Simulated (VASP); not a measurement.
Given:

```
CELL_PARAMETERS angstrom
      0.00000     3.28181     3.28181
      3.28181     0.00000     3.28181
      3.28181     3.28181     0.00000
ATOMIC_POSITIONS crystal
  Ag 0.00000 0.00000 0.00000
  I  0.25000 0.25000 0.25000
```

These are r2SCAN meta-GGA, VASP's PBE PAW potentials (set 64) (plane waves; VASP) values and carry that method's errors. Settings: 400 eV cut-off, 8×8×8 Γ-centred mesh, tetrahedra with Blöchl corrections, potentials Ag I.

Unless said otherwise, spin-orbit coupling is left out, though it shifts the bands of the heavy elements here.

Question: Give the energies of bands 2 to 12 at the high-symmetry points, in eV from the valence-band maximum.

Answer: 
```json
[
 {"band": "2", "Γ": "-4.14", "X": "-4.39", "U": "-4.18", "L": "-4.02", "W": "-4.07"},
 {"band": "3", "Γ": "-4.14", "X": "-3.63", "U": "-3.75", "L": "-3.96", "W": "-3.82"},
 {"band": "4", "Γ": "-4.14", "X": "-3.63", "U": "-3.61", "L": "-3.96", "W": "-3.64"},
 {"band": "5", "Γ": "-2.96", "X": "-2.88", "U": "-2.93", "L": "-2.93", "W": "-3.02"},
 {"band": "6", "Γ": "-2.96", "X": "-2.85", "U": "-2.92", "L": "-2.93", "W": "-2.73"},
 {"band": "7", "Γ": "0.00", "X": "-2.48", "U": "-2.70", "L": "-2.83", "W": "-2.67"},
 {"band": "8", "Γ": "0.00", "X": "-1.72", "U": "-1.92", "L": "-0.69", "W": "-2.05"},
 {"band": "9", "Γ": "0.00", "X": "-1.72", "U": "-1.36", "L": "-0.69", "W": "-1.57"},
 {"band": "10", "Γ": "1.79", "X": "3.97", "U": "4.33", "L": "3.22", "W": "5.15"},
 {"band": "11", "Γ": "6.29", "X": "4.23", "U": "5.34", "L": "6.70", "W": "5.49"},
 {"band": "12", "Γ": "6.29", "X": "8.87", "U": "8.02", "L": "6.70", "W": "6.93"}
]
```

The gap is direct, 1.79 eV, from the valence maximum at Γ to the conduction minimum at Γ.

The structure was generated: AgI was put into the zinc blende type (F-43m), which need not be its known phase. It was relaxed first.
